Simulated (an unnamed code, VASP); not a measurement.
## BC3: VASP beside the unnamed code

Wanted: the spread between two codes on one cell, functional and k mesh. The cell is taken from a series of runs on this material, whose earlier steps may have relaxed, scaled, displaced or heated it; both programs get it as it stands.

Program: the unnamed code. Level of theory: plane waves, with VASP 6.6.1 beside it; PBE. Results are calculated unless marked as measured.

## Step 1: The starting structure

The cell holds 8 atoms: 2 B and 6 C. Its edges and angles: a = 5.171 Å, b = 5.171 Å, c = 23.200 Å, α = 90.0°, β = 90.0°, γ = 120.0°. Vacuum lies along c.

## Step 2: unnamed code: single point, PBE

The unnamed code runs on its PAW soft_1 files.

With cell and atoms fixed, the geometry can't cause a difference; cores, projectors, grids and the points listed under the comparison can.

input.yaml reads:

```yaml
crystal:
  lattice:
    - [5.1713065328, 0.0, 0.0]
    - [-2.5856532664, 4.4784828281, 0.0]
    - [0.0, 0.0, 23.2]
  atoms:
    - { symbol: B, position: [0.3333333333, 0.6666666667, 0.5] }
    - { symbol: B, position: [0.6666666667, 0.3333333333, 0.5] }
    - { symbol: C, position: [0.1586495647, 0.3172991293, 0.5] }
    - { symbol: C, position: [0.3172991293, 0.1586495647, 0.5] }
    - { symbol: C, position: [0.1586495647, 0.8413504353, 0.5] }
    - { symbol: C, position: [0.8413504353, 0.1586495647, 0.5] }
    - { symbol: C, position: [0.6827008707, 0.8413504353, 0.5] }
    - { symbol: C, position: [0.8413504353, 0.6827008707, 0.5] }
  periodic: [true, true, false]
kpoints:
  mp_grid: { grid: [12, 12, 1] }
hamiltonian:
  xc: pbe
  pseudopotentials: { kind: paw, paw: { folder: soft_1 } }
scf:
  occupations: { method: fixed }
  n_extra_bands: 50
output:
  optics: { e_range: [0, 12], de: 0.05, sigma: 0.1 }
```

Command:

```bash
$ dft run input.yaml --threads 4 --pin off --max-ram 17510MiB --backend cpu --events-out ev --progress --plain --runs-dir out
```

Numbers of over 12 decimals in the logs are rounded to 6 here.

The log of the run:

```text
scf.n_extra_bands = 50 over 15 filled bands (N_el = 30.0): the run solves 65 bands
Engine: dft, aarch64-unknown-linux-gnu
Pseudopotentials: kind: paw
Pseudopotential: B, paw, valence charge 3, recommended cutoff 420 eV (normal), soft_1/B.paw
Pseudopotential: C, paw, valence charge 4, recommended cutoff 420 eV (normal), soft_1/C.paw
Functional definition: PBE
  parameter kappa = 0.804
  parameter beta = 0.066725
  exchange = pbe_x(kappa = kappa, mu = beta*pi^2/3)
  correlation = pbe_c(beta = beta)
Crystal: 8 atoms, lattice volume = 537.303 Å³
Basis set: ecut = 420 eV, 10475 PW (Γ)
Bands: 65, of which v1, the nominal top of the filled ones, is band 15 counted from 1 (14 counted from 0)
Symmetry: 24 space group operations
Space group: P6/mmm (ITA 191), of the structure as read, at distance tolerance 8.1e-5 Å
k-points: 19 of 144
Non-local potential: B, projectors of the file, l = 0: 2, l = 1: 2, l = 2: 1
Non-local potential: C, projectors of the file, l = 0: 2, l = 1: 2, l = 2: 1
PAW form: soft (Blöchl's): semilocal exchange-correlation on the pseudo side does not see the compensation charge
PAW one-centre angular grid: B, 110 points (default); XC on 64 Gauss nodes
PAW one-centre angular grid: C, 110 points (default); XC on 64 Gauss nodes
Initial density: superposition of atomic densities (neutral atoms: chi_scale 0, normalization atom)
Initial wavefunctions: pseudopotential atomic-orbital guess
Functional: x = pbe(κ = 0.804, μ = 0.219515), c = pbe(β = 0.066725)
SCF iter   1: F=—  HF=-1821.840727 eV  |F-HF|=—  |Δ(HF+E_count)|=         —  Δρ=5.03e-2  dr2=1.38e1  ethr=3.10e-3  ⟨swp⟩=6.8  Hψ=5071  notcnv=0  defer=910
preconditioner: auto → Resta (q_TF=auto, 1.687 Å⁻¹)  ε∞=1.2  [insulator: Δε(μ)=1.816 eV  Ē_g=21.485 eV  n_scr=54 (ndim 8)  ℏωp=8.8 eV  f_vac=0.786  ε∞_Penn≈1.2  vacuum switching on, ρ_ref=3.3e-2 e/Å³]
SCF iter   2: F=—  HF=-1816.510003 eV  |F-HF|=—  |Δ(HF+E_count)|=    5.33e0  Δρ=1.93e-2  dr2=1.55e0  ethr=3.10e-3  ⟨swp⟩=3.3  Hψ=1985  notcnv=0  defer=910
SCF iter   3: F=—  HF=-1816.041025 eV  |F-HF|=—  |Δ(HF+E_count)|=   4.69e-1  Δρ=6.14e-3  dr2=2.90e-1  ethr=3.10e-3  ⟨swp⟩=3.5  Hψ=1936  notcnv=0  defer=910
SCF iter   4: F=—  HF=-1815.965746 eV  |F-HF|=—  |Δ(HF+E_count)|=   7.53e-2  Δρ=2.13e-3  dr2=8.73e-3  ethr=9.66e-4  ⟨swp⟩=2.6  Hψ=777  notcnv=0  defer=911
SCF iter   5: F=—  HF=-1815.967706 eV  |F-HF|=—  |Δ(HF+E_count)|=   1.96e-3  Δρ=1.84e-4  dr2=9.87e-5  ethr=2.91e-5  ⟨swp⟩=3.5  Hψ=1379  notcnv=0  defer=912
SCF iter   6: F=—  HF=-1815.967750 eV  |F-HF|=—  |Δ(HF+E_count)|=   4.48e-5  Δρ=2.99e-5  dr2=2.33e-6  ethr=3.29e-7  ⟨swp⟩=3.1  Hψ=897  notcnv=0  defer=911
SCF iter   7: F=—  HF=-1815.967707 eV  |F-HF|=—  |Δ(HF+E_count)|=   4.37e-5  Δρ=4.48e-6  dr2=1.12e-7  ethr=7.75e-9  ⟨swp⟩=2.9  Hψ=1465  notcnv=0  defer=912
SCF iter   8: F=—  HF=-1815.967707 eV  |F-HF|=—  |Δ(HF+E_count)|=   1.55e-8  Δρ=4.90e-7  dr2=1.20e-9  ethr=3.72e-10  ⟨swp⟩=3.2  Hψ=863  notcnv=0  defer=912
SCF iter   9: F=—  HF=-1815.967707 eV  |F-HF|=—  |Δ(HF+E_count)|=  1.83e-10  Δρ=7.11e-8  dr2=3.41e-11  ethr=4.01e-12  ⟨swp⟩=3.2  Hψ=887  notcnv=0  defer=912
SCF iter  10: F=-1815.967707 eV  HF=-1815.967707 eV  |F-HF|=8.87e-12  |Δ(HF+E_count)|=  2.30e-11  Δρ=9.32e-9  dr2=5.75e-13  ethr=1.00e-12  ⟨swp⟩=34.7  Hψ=20431  notcnv=0
SCF 1 converged in 10 iterations: F = -1815.967707 eV  dr2 = 5.75e-13
  greatest PAW one-centre occupation: 0.677 electrons in one spin orbital (limit 2), on the C atom at site 6 (counted from 0), in its partial waves of l = 0
Optics k sum: 0 of 19 k-points
Optics k sum: 1 of 19 k-points
[...]
Optics k sum: 19 of 19 k-points
NSCF: frozen V_eff on 1 k-points
NSCF: frozen V_eff on 1 k-points
[...]
SCF converged after 10 iterations
Free energy (F): -1815.967707 eV
Harris-Foulkes:  -1815.967707 eV  (|F-HF|=8.87e-12)
Internal energy: -1815.967707 eV  (E = F + TS)
E sigma→0 (E₀):  -1815.967707 eV
Fermi energy:    -5.564362 eV
--- Per-component energies (eV) ---
  E_band       = -358.109725
  E_kinetic    = 620.704207
  E_local      = -19127.932591  (includes V_loc(G=0)·N_el)
  E_nonlocal   = 159.800309
  E_hartree    = 9230.513720
  E_xc         = -344.523127
  E_vxc        = -420.008947  (∫ρ·V_xc dr)
  E_paw        = -756.478979  (= ΣΔE_a)
  E_vpaw       = -51.700242  (= ΣTr[D̂ρ^β])
  E_aug_tail   = 0.000114  (compensation charges beyond the density's cutoff)
  E_ewald      = 8401.948641
  E_smearing   = -0.000000  (= −TS)
  E_closure    = 0.000000  (closes the sum)
  Σ components = -1815.967707   (vs F -1815.967707, Δ=0.00e0)
--- Band table (eV; the first three rows and the last of 19) ---
  k-point 0: bands = [... 11 lower, -6.2306, -6.2306, -5.5644, -5.5644, -3.7148, -1.9712 (-1.9712°), -1.9712 (-1.9712°), -1.3309 (-1.3309°), ... 46 higher]
  k-point 1: bands = [... 11 lower, -6.3556, -6.2512, -5.7070, -5.6332, -3.9188, -1.9118 (-1.9118°), -1.6625 (-1.6624°), -1.2084 (-1.2084°), ... 46 higher]
  k-point 2: bands = [... 11 lower, -6.6986, -6.3056, -6.1138, -5.8252, -4.2660, -1.7481 (-1.7480°), -1.2044 (-1.2043°), -0.6909 (-0.6915°), ... 46 higher]
  k-point 18: bands = [... 11 lower, -7.9942, -7.9942, -7.9012, -7.9012, -3.1215, -3.1215, 1.5317 (1.5313°), 1.5591 (1.5586°), ... 46 higher]
  ° read free of the cell's end (the report's vacuum.weakly_bound_levels)
```

It took 34 s on 4 threads of Arm Neoverse V2, shared host; peak memory 1.6 GiB.

## Step 3: VASP: single point, PBE

The same cell, functional and mesh now go to VASP, with its own data sets.

Lines of VASP's logs that name or quote its potential files are left out.

INCAR reads:

```
SYSTEM = BC3
PREC = Accurate
ENCUT = 520
EDIFF = 1E-06
NELM = 120
ISMEAR = 0
SIGMA = 0.01
LREAL = .FALSE.
ALGO = Normal
GGA = PE
NBANDS = 23
LORBIT = 11
LWAVE = .FALSE.
LCHARG = .FALSE.
ISIF = 2
LDIPOL = .TRUE.
IDIPOL = 3
DIPOL = 0.5 0.5 0.5
LVHAR = .TRUE.
LASPH = .TRUE.
GGA_COMPAT = .FALSE.
EFERMI = MIDGAP
NELMDL = -8
KPAR = 2
```

POSCAR reads:

```
BC3
1.0
    5.1713065328      0.0000000000      0.0000000000
   -2.5856532664      4.4784828281      0.0000000000
    0.0000000000      0.0000000000     23.2000000000
B C
2 6
Direct
    0.3333333334      0.6666666668      0.5000000000
    0.6666666668      0.3333333334      0.5000000000
    0.1586495648      0.3172991294      0.5000000000
    0.3172991294      0.1586495648      0.5000000000
    0.1586495648      0.8413504354      0.5000000000
    0.8413504354      0.1586495648      0.5000000000
    0.6827008708      0.8413504354      0.5000000000
    0.8413504354      0.6827008708      0.5000000000
```

KPOINTS reads:

```
Automatic mesh
0
Gamma
12 12 1
0 0 0
```

PAW data sets: B and C (PBE family, release 64).

Command:

```bash
$ mpirun -np 2 vasp_std
```

The log of the run:

```text
[banner, memory and clock lines left out]
running    2 mpi-ranks, on    1 nodes
 distrk:  each k-point on    1 cores,    2 groups
 distr:  one band on    1 cores,    1 groups

 POSCAR found type information on POSCAR B C
 POSCAR found :  2 types and       8 ions
 LDA part: xc-table for (Slater+PW92), standard interpolation
 POSCAR, INCAR and KPOINTS ok, starting setup
 FFT: planning ... GRIDC
 FFT: planning ... GRID_SOFT
 FFT: planning ... GRID
 WAVECAR not read
 entering main loop
       N       E                     dE             d eps       ncg     rms          rms(c)
DAV:   1     0.231044413917E+03    0.23104E+03   -0.10256E+04   994   0.905E+02
DAV:   2    -0.282105551608E+02   -0.25925E+03   -0.24700E+03  1404   0.196E+02
DAV:   3    -0.717405750479E+02   -0.43530E+02   -0.42851E+02  1049   0.927E+01
DAV:   4    -0.734261932193E+02   -0.16856E+01   -0.16795E+01  1207   0.232E+01
DAV:   5    -0.734663408044E+02   -0.40148E-01   -0.40103E-01  1149   0.334E+00
DAV:   6    -0.734678641971E+02   -0.15234E-02   -0.15229E-02  1299   0.657E-01
DAV:   7    -0.734678842295E+02   -0.20032E-04   -0.20031E-04  1157   0.628E-02
DAV:   8    -0.734678846927E+02   -0.46314E-06   -0.46306E-06  1296   0.931E-03    0.131E+01
DAV:   9    -0.689896639353E+02    0.44782E+01   -0.50410E+00  1063   0.111E+01    0.739E+00
DAV:  10    -0.673527426665E+02    0.16369E+01   -0.40164E+00  1140   0.965E+00    0.215E+00
DAV:  11    -0.672732589648E+02    0.79484E-01   -0.20585E-01  1187   0.224E+00    0.590E-01
DAV:  12    -0.672546465557E+02    0.18612E-01   -0.19737E-02  1031   0.793E-01    0.178E-01
DAV:  13    -0.672430708736E+02    0.11576E-01   -0.12104E-02   993   0.474E-01    0.116E-01
DAV:  14    -0.672414004172E+02    0.16705E-02   -0.44744E-03  1042   0.332E-01    0.573E-02
DAV:  15    -0.672406519725E+02    0.74844E-03   -0.21604E-03   951   0.174E-01    0.376E-02
DAV:  16    -0.672444072090E+02   -0.37552E-02   -0.51198E-04   895   0.102E-01    0.238E-02
DAV:  17    -0.672469846175E+02   -0.25774E-02   -0.30089E-04   951   0.618E-02    0.143E-02
DAV:  18    -0.672481823037E+02   -0.11977E-02   -0.10718E-04   978   0.366E-02    0.750E-03
DAV:  19    -0.672486119041E+02   -0.42960E-03   -0.33898E-05   930   0.209E-02    0.301E-03
DAV:  20    -0.672487652106E+02   -0.15331E-03   -0.75022E-06   842   0.852E-03    0.191E-03
DAV:  21    -0.672488153126E+02   -0.50102E-04   -0.10854E-06   808   0.442E-03    0.499E-04
DAV:  22    -0.672488300473E+02   -0.14735E-04   -0.22839E-07   627   0.183E-03    0.391E-04
DAV:  23    -0.672488340948E+02   -0.40475E-05   -0.68104E-08   640   0.118E-03    0.161E-04
DAV:  24    -0.672488344037E+02   -0.30888E-06   -0.87708E-09   689   0.467E-04
   1 F= -.67248834E+02 E0= -.67248834E+02  d E =0.000000E+00
```

Hardware: 2 MPI ranks of Intel Xeon at 2.80GHz (Skylake/Cascade Lake), shared host.

From OUTCAR (step 3):

```text
ion  position               nearest neighbor table
   1  0.333  0.667  0.500-   5 1.56   3 1.56   7 1.56
   2  0.667  0.333  0.500-   6 1.56   8 1.56   4 1.56
   3  0.159  0.317  0.500-   4 1.42   6 1.42   1 1.56
   4  0.317  0.159  0.500-   3 1.42   5 1.42   2 1.56
   5  0.159  0.841  0.500-   4 1.42   8 1.42   1 1.56
   6  0.841  0.159  0.500-   7 1.42   3 1.42   2 1.56
   7  0.683  0.841  0.500-   8 1.42   6 1.42   1 1.56
   8  0.841  0.683  0.500-   7 1.42   5 1.42   2 1.56

  LATTYP: Found a hexagonal cell.
 ALAT       =     5.1713065328
 C/A-ratio  =     4.4862937157

 Subroutine GETGRP returns: Found 24 space group operations
 (whereof 24 operations were pure point group operations)

The static configuration has the point symmetry D_6h.

 Found     19 irreducible k-points:

   k-points           NKPTS =     19   k-points in BZ     NKDIM =     19   number of bands    NBANDS=     23

   dimension x,y,z NGX =    40 NGY =   40 NGZ =  180
   dimension x,y,z NGXF=    80 NGYF=   80 NGZF=  360

   ENCUT  =  520.0 eV  38.22 Ry    6.18 a.u.   9.62  9.62 43.14*2*pi/ulx,y,z

   NELECT =      30.0000    total number of electrons

 k-points in reciprocal lattice and weights: Automatic mesh
   0.00000000  0.00000000  0.00000000       0.007
   0.08333333  0.00000000  0.00000000       0.042
   0.16666667 -0.00000000  0.00000000       0.042
   0.25000000  0.00000000  0.00000000       0.042
   0.33333333 -0.00000000  0.00000000       0.042
   0.41666667  0.00000000  0.00000000       0.042
   0.50000000  0.00000000  0.00000000       0.021
   0.08333333  0.08333333  0.00000000       0.042
   0.16666667  0.08333333  0.00000000       0.083
[...]
0.33333333  0.25000000  0.00000000       0.083
   0.33333333  0.33333333  0.00000000       0.014

 dipolmoment           0.000000      0.000000     -0.000000 electrons x Angstroem

 average (electrostatic) potential at core
       1 -35.1842       2 -35.1842       3 -57.6987       4 -57.6987       5 -57.6987
       6 -57.6987       7 -57.6987       8 -57.6987

 E-fermi :  -4.0993

 k-point     1 :       0.0000    0.0000    0.0000
  band No.  band energies     occupation
    ...
     11      -6.9373      2.00000
     12      -5.0947      2.00000
     13      -5.0947      2.00000
     14      -4.4302      2.00000
     15      -4.4302      2.00000
     16      -2.5746      0.00000
     17      -0.8390      0.00000
     18      -0.8390      0.00000
     19      -0.1981      0.00000
     20       0.2346      0.00000
    ...

 k-point     2 :       0.0833    0.0000    0.0000
  band No.  band energies     occupation
    ...
     11      -6.9598      2.00000
     12      -5.2198      2.00000
     13      -5.1154      2.00000
     14      -4.5728      2.00000
     15      -4.4991      2.00000
     16      -2.7796      0.00000
     17      -0.7794      0.00000
     18      -0.5289      0.00000
     19      -0.0753      0.00000
     20       0.2863      0.00000
    ...

 k-point     3 :       0.1667   -0.0000    0.0000
  band No.  band energies     occupation
    ...
     11      -6.9960      2.00000
     12      -5.5629      2.00000
     13      -5.1699      2.00000
     14      -4.9792      2.00000
     15      -4.6908      2.00000
     16      -3.1280      0.00000
     17      -0.6150      0.00000
     18      -0.0695      0.00000
     19       0.4411      0.00000
     20       0.4493      0.00000
    ...

  Total        0.2142846      0.2142846     -0.0388969      0.0000000     -0.0000000      0.0000000
  in kB        0.6389727      0.6389727     -0.1159863      0.0000000     -0.0000000      0.0000000
  external PRESSURE =       0.3873197 kB  Pullay stress =       0.0000000 kB

  energy-cutoff  :      520.00
  volume of cell :      537.30
      direct lattice vectors                 reciprocal lattice vectors
     5.171306533  0.000000000  0.000000000     0.193374729  0.111644952  0.000000000
    -2.585653266  4.478482828  0.000000000     0.000000000  0.223289904  0.000000000
     0.000000000  0.000000000 23.200000000     0.000000000  0.000000000  0.043103448

 POSITION                                       TOTAL-FORCE (eV/Angst)
 -----------------------------------------------------------------------------------
      0.00000      2.98566     11.60000        -0.000000     -0.000000      0.000000
      2.58565      1.49283     11.60000        -0.000000     -0.000000      0.000000
      0.00000      1.42102     11.60000        -0.000000      0.047578      0.000000
      1.23064      0.71051     11.60000         0.041204      0.023789     -0.000000
     -1.35501      3.76797     11.60000         0.041204     -0.023789      0.000000
      3.94067      0.71051     11.60000        -0.041204      0.023789      0.000000
      1.35501      3.76797     11.60000        -0.041204     -0.023789     -0.000000
      2.58565      3.05746     11.60000        -0.000000     -0.047578     -0.000000
 -----------------------------------------------------------------------------------
    total drift:                               -0.000000     -0.000001      0.000000

  FREE ENERGIE OF THE ION-ELECTRON SYSTEM (eV)
  ---------------------------------------------------
  free  energy   TOTEN  =       -67.2488344037 eV

  energy  without entropy=      -67.2488344037  energy(sigma->0) =      -67.24883440

 vacuum level on the upper side and lower side of the slab         1.135         1.135

 total charge
# of ion       s       p       d       tot
------------------------------------------
    1        0.755   1.304   0.000   2.059
    2        0.755   1.304   0.000   2.059
    3        0.874   1.731   0.000   2.605
    4        0.874   1.731   0.000   2.605
    5        0.874   1.731   0.000   2.605
    6        0.874   1.731   0.000   2.605
    7        0.874   1.731   0.000   2.605
    8        0.874   1.731   0.000   2.605
--------------------------------------------------
tot          6.755  12.991   0.000  19.746

[... 3 further parts left out ...]
```

The gap is read on the k-mesh alone, so it is an upper bound where the band edges lie off the mesh.

## Step 4: Side by side

Known differences besides the potentials themselves: fixed occupations in the unnamed code, narrow Gaussian smearing in VASP; the unnamed code cuts the interaction across the vacuum, VASP repeats the sheet with a dipole correction (LDIPOL); the cutoff is 420 eV in the unnamed code and 520 eV in VASP. Total energies have different zeros and are not compared.

Both answers:

```csv
quantity,unnamed code,VASP,difference
gap on the k mesh (eV),0.660,0.662,-0.002
```

A gap on the mesh is an upper bound, since the band edges may lie between its points. Where the cell holds vacuum, a pressure given here is an average over it and none of the material.

## Step 5: Outcome

```yaml
difference_in_gap_on_the_k_mesh_single_point_pbe: -0.0021 eV
```

**Reading.** The difference in gap on the k mesh is -0.0021 eV (single point, PBE), within the 0.08 eV picked in this series as the mark of a large difference. How closely two codes agree says nothing of how well the functional describes the real material.

[Lines on the potential files, build, host, timing and source positions are cut from VASP's logs without a mark.]

[Logs are printed without paths, hosts, clocks, repeated set-up lines and the standing remarks that a program may print on its own settings, such as how far it seeks lower states.]

[Hosts, paths, dates, database ids (printed as entryN), source tags and the programs' standing remarks are cut or masked in the printed files.]

[VASP runs that did not converge can be left out without a line of their own.]
